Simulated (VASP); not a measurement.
Here is the system:

```
CELL_PARAMETERS angstrom
      9.17585    -4.80660     0.00041
      9.17585     4.80660     0.00041
      6.65764     0.00000     7.93570
ATOMIC_POSITIONS crystal
  Al 0.17600 0.17600 0.17600
  Al 0.07400 0.07400 0.07400
  Al 0.32359 0.32085 0.32699
  Al 0.42600 0.42600 0.92600
  Al 0.17600 0.17600 0.67600
  Al 0.07400 0.07400 0.57400
  Al 0.32400 0.32400 0.82400
  Al 0.42600 0.92600 0.42600
  Al 0.17600 0.67600 0.17600
  Al 0.07400 0.57400 0.07400
  Al 0.32400 0.82400 0.32400
  Al 0.42600 0.92600 0.92600
  Al 0.17600 0.67600 0.67600
  Al 0.07854 0.57110 0.56790
  Al 0.32400 0.82400 0.82400
  Al 0.92600 0.42600 0.42600
  Al 0.67600 0.17600 0.17600
  Al 0.57400 0.07400 0.07400
  Al 0.82400 0.32400 0.32400
  Al 0.92600 0.42600 0.92600
  Al 0.67600 0.17600 0.67600
  Al 0.56946 0.07735 0.57445
  Al 0.82400 0.32400 0.82400
  Al 0.92600 0.92600 0.42600
  Al 0.67600 0.67600 0.17600
  Al 0.57637 0.57210 0.07260
  Al 0.82400 0.82400 0.32400
  Al 0.92600 0.92600 0.92600
  Al 0.67600 0.67600 0.67600
  Al 0.57400 0.57400 0.57400
  Al 0.82400 0.82400 0.82400
  O  0.22200 0.02800 0.37500
  O  0.02800 0.37500 0.22200
  O  0.27800 0.47200 0.12500
  O  0.12500 0.27800 0.47200
  O  0.47200 0.12500 0.27800
  O  0.37500 0.22200 0.02800
  O  0.22200 0.02800 0.87500
  O  0.02800 0.37500 0.72200
  O  0.28056 0.46409 0.62632
  O  0.12500 0.27800 0.97200
  O  0.47200 0.12500 0.77800
  O  0.37400 0.22518 0.53053
  O  0.21735 0.52929 0.37542
  O  0.02800 0.87500 0.22200
  O  0.27800 0.97200 0.12500
  O  0.12500 0.77800 0.47200
  O  0.48030 0.62477 0.27331
  O  0.37500 0.72200 0.02800
  O  0.22200 0.52800 0.87500
  O  0.02800 0.87500 0.72200
  O  0.27800 0.97200 0.62500
  O  0.12500 0.77800 0.97200
  O  0.47200 0.62500 0.77800
  O  0.37500 0.72200 0.52800
  O  0.72200 0.02800 0.37500
  O  0.53468 0.37202 0.21870
  O  0.77800 0.47200 0.12500
  O  0.62863 0.27392 0.47173
  O  0.97200 0.12500 0.27800
  O  0.87500 0.22200 0.02800
  O  0.72200 0.02800 0.87500
  O  0.52800 0.37500 0.72200
  O  0.77800 0.47200 0.62500
  O  0.62500 0.27800 0.97200
  O  0.97200 0.12500 0.77800
  O  0.87500 0.22200 0.52800
  O  0.72200 0.52800 0.37500
  O  0.52800 0.87500 0.22200
  O  0.77800 0.97200 0.12500
  O  0.62500 0.77800 0.47200
  O  0.97200 0.62500 0.27800
  O  0.87500 0.72200 0.02800
  O  0.72200 0.52800 0.87500
  O  0.52800 0.87500 0.72200
  O  0.77800 0.97200 0.62500
  O  0.62500 0.77800 0.97200
  O  0.97200 0.62500 0.77800
  O  0.87500 0.72200 0.52800
```
Cell charge +1.

The numbers are results of PBE GGA, VASP's PBE PAW potentials (set 64) (plane waves; VASP 6.6.1), not measurements. Numerical set-up: PREC = Normal, LREAL = Auto, ISYM = 0, NELECT = 380.0, EDIFF = 1E-5, 400 eV cut-off, 1×1×1 Γ-centred mesh, Gaussian smearing of 0.050 eV, potentials Al O.

At this cut-off the stress carries a Pulay error, which pulls relaxed volumes low. The cell is charged, with a uniform compensating background. The supercell is sampled at Γ alone, which is coarse: total energies, pressure and levels can be off, energies of defects by several tenths of an eV.

Question: The ions are relaxed. Predict the relaxed structure.

Answer: 
```
CELL_PARAMETERS angstrom
      9.17585    -4.80660     0.00041
      9.17585     4.80660     0.00041
      6.65764     0.00000     7.93570
ATOMIC_POSITIONS crystal
  Al 0.17654 0.17596 0.17618
  Al 0.07411 0.07366 0.07381
  Al 0.32935 0.32896 0.32898
  Al 0.42431 0.42823 0.92672
  Al 0.17112 0.17569 0.67965
  Al 0.07613 0.07360 0.57233
  Al 0.32453 0.32183 0.82488
  Al 0.42858 0.92666 0.42400
  Al 0.17608 0.67967 0.17071
  Al 0.07401 0.57219 0.07580
  Al 0.32236 0.82472 0.32417
  Al 0.42727 0.92531 0.92443
  Al 0.17778 0.67663 0.67627
  Al 0.08500 0.56976 0.56625
  Al 0.32677 0.82313 0.82246
  Al 0.92706 0.42386 0.42831
  Al 0.67990 0.17082 0.17585
  Al 0.57270 0.07573 0.07369
  Al 0.82523 0.32399 0.32201
  Al 0.92472 0.42677 0.92546
  Al 0.67671 0.17731 0.67672
  Al 0.56652 0.08475 0.56986
  Al 0.82273 0.32639 0.82321
  Al 0.92575 0.92432 0.42692
  Al 0.67713 0.67620 0.17740
  Al 0.57016 0.56608 0.08484
  Al 0.82343 0.82245 0.32645
  Al 0.92716 0.92679 0.92687
  Al 0.67736 0.67705 0.67711
  Al 0.57433 0.57389 0.57395
  Al 0.82596 0.82545 0.82546
  O  0.22248 0.02789 0.37415
  O  0.02841 0.37400 0.22209
  O  0.27846 0.47127 0.12533
  O  0.12563 0.27815 0.47134
  O  0.47160 0.12530 0.27828
  O  0.37451 0.22196 0.02802
  O  0.22072 0.02707 0.87599
  O  0.02766 0.37592 0.72084
  O  0.25929 0.47492 0.64363
  O  0.12370 0.27831 0.97292
  O  0.47080 0.12519 0.77827
  O  0.36987 0.20788 0.53323
  O  0.20810 0.53322 0.36951
  O  0.02742 0.87593 0.22038
  O  0.27884 0.97274 0.12338
  O  0.12571 0.77812 0.47038
  O  0.47554 0.64342 0.25904
  O  0.37631 0.72079 0.02740
  O  0.22135 0.53052 0.87684
  O  0.02943 0.87524 0.72148
  O  0.27866 0.96740 0.62517
  O  0.12565 0.77905 0.97096
  O  0.47254 0.62512 0.77762
  O  0.37650 0.72101 0.52630
  O  0.72112 0.02734 0.37605
  O  0.53348 0.36963 0.20785
  O  0.77860 0.47030 0.12533
  O  0.64393 0.25896 0.47514
  O  0.97325 0.12324 0.27849
  O  0.87631 0.22031 0.02717
  O  0.72185 0.02903 0.87534
  O  0.52662 0.37605 0.72117
  O  0.77791 0.47219 0.62519
  O  0.62542 0.27834 0.96747
  O  0.97126 0.12525 0.77918
  O  0.87720 0.22092 0.53065
  O  0.72156 0.52619 0.37612
  O  0.53106 0.87674 0.22103
  O  0.77941 0.97092 0.12536
  O  0.62544 0.77757 0.47230
  O  0.96769 0.62509 0.27834
  O  0.87570 0.72139 0.02904
  O  0.72162 0.52830 0.87624
  O  0.52866 0.87616 0.72132
  O  0.78038 0.96952 0.62603
  O  0.62640 0.77993 0.96960
  O  0.97010 0.62581 0.77996
  O  0.87651 0.72123 0.52832
```
Cell charge +1.

Question: How much energy does the relaxation gain?

Answer: The energy (σ→0) changes by -14.0 meV/atom, in 16 ionic steps.

| step | E(σ→0) (eV) | max force (eV/Å) | pressure (GPa) | volume (Å³) |
|---|---|---|---|---|
| 1 | -587.8262 | 2.109 | -9.04 | 699.98 |
| 2 | -588.6088 | 0.880 | -8.58 | 699.98 |
| 3 | -588.6266 | 0.907 | -8.46 | 699.98 |
| 4 | -588.8447 | 0.298 | -8.18 | 699.98 |
| 5 | -588.8461 | 0.381 | -8.15 | 699.98 |
| 6 | -588.9058 | 0.196 | -8.03 | 699.98 |
| 7 | -588.9073 | 0.197 | -8.01 | 699.98 |
| 8 | -588.9251 | 0.112 | -7.94 | 699.98 |
| 9 | -588.9252 | 0.120 | -7.94 | 699.98 |
| 10 | -588.9306 | 0.052 | -7.90 | 699.98 |
| 11 | -588.9310 | 0.068 | -7.89 | 699.98 |
| 12 | -588.9330 | 0.037 | -7.87 | 699.98 |
| 13 | -588.9333 | 0.052 | -7.86 | 699.98 |
| 14 | -588.9339 | 0.046 | -7.85 | 699.98 |
| 15 | -588.9340 | 0.032 | -7.85 | 699.98 |
| 16 | -588.9342 | 0.023 | -7.85 | 699.98 |

The cell is a supercell with a defect, built from Al2O3 (corundum): vac_Al, charge +1. The run is not spin-polarised, so no state with unpaired spins was tried.
